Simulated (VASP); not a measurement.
These are LDA (Ceperley-Alder, Perdew-Zunger), VASP's LDA PAW potentials (set 64) (plane waves; VASP 6.6.1) values and carry that method's errors. Each cell was relaxed at this level, without spin-orbit coupling.

### Question
Which of these comes out without a gap?
(A) TlCl, Pm-3m (221)
(B) CdSe, P6_3mc (186)
(C) MgSe, Fm-3m (225)
(D) Pt3Ti, Pm-3m (221)

### Answer
D, Pt3Ti, Pm-3m (221). The others have gaps of 1.71 eV (MgSe, Fm-3m (225)), 1.55 eV (TlCl, Pm-3m (221)), 0.50 eV (CdSe, P6_3mc (186)).
